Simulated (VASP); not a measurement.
Here is the system:

```
Mg2Sn
1.0
    0.00000     3.30178     3.30178
    3.30178     0.00000     3.30178
    3.30178     3.30178     0.00000
Mg Sn
2 1
Direct
  0.25000   0.25000   0.25000
  0.75000   0.75000   0.75000
  0.00000   0.00000   0.00000
```

Calculation: PBEsol GGA, VASP's PBE PAW potentials (set 64) (plane waves; VASP). Run with 520 eV cut-off, 9×9×9 Γ-centred mesh, first-order Methfessel-Paxton smearing of 0.10 eV, potentials Mg Sn_d.

Q: Give the stress tensor in GPa (positive for a compressed cell).

A: 
```
3.11  0.00  0.00
0.00  3.11  0.00
0.00  0.00  3.11
```
The pressure is its mean diagonal, 3.11 GPa.

The compound is Mg2Sn in the antifluorite structure. This cell is one point of a volume scan, at 0.94 of the reference volume.
